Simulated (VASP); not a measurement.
Consider the following.

SnS2 is taken in the trigonal space group P-3m1 (No. 164), the CdI2 type structure, Pearson symbol hP3. Lattice parameters: a = 3.6536 Å, b = 3.6536 Å, c = 6.0175 Å, α = 90.00°, β = 90.00°, γ = 120.00°. Sn on 1a is surrounded by 6 S at 2.573 Å (octahedral). S on 2d sees 3 Sn at 2.573 Å (trigonal pyramidal). (Neighbours: up to the widest gap in distance over summed covalent radii, below 1.35, at either atom; cation-cation and far metal-metal contacts left out.)

Computed with PBEsol GGA, VASP's PBE PAW potentials (set 64) (plane waves; VASP). Numerical set-up: 480 eV cut-off, 6×6×4 Γ-centred mesh, Gaussian smearing of 0.050 eV, potentials Sn_d S.

Without a dispersion term in the relaxation, distances and binding between the weakly bound layers, chains or molecules are unreliable, and so is what depends on them.

Each relaxation starts from this cell; other phases were not tried.

Problem. The cell is relaxed at 2 GPa. What happens?

Solution. The volume per atom goes from 23.19 to 21.40 Å³ (-7.7 %), and the cell becomes a = 3.629 Å, b = 3.629 Å, c = 5.627 Å, α = 90.00°, β = 90.00°, γ = 120.00°, space group P-3m1. The gap on the mesh goes from 1.48 to 1.17 eV.

Problem. The cell is relaxed at 30 GPa. What happens?

Solution. The volume per atom goes from 23.19 to 16.29 Å³ (-29.7 %), and the cell becomes a = b = 3.440 Å, c = 4.770 Å, α = β = 90.00°, γ = 120.00°, space group P-3m1. The gap on the mesh, 1.48 eV at the start, closes.

Failed runs are left out, and for metals the shear rows, which the mesh's noise covers.

The compound is SnS2 in the 1T layered structure.
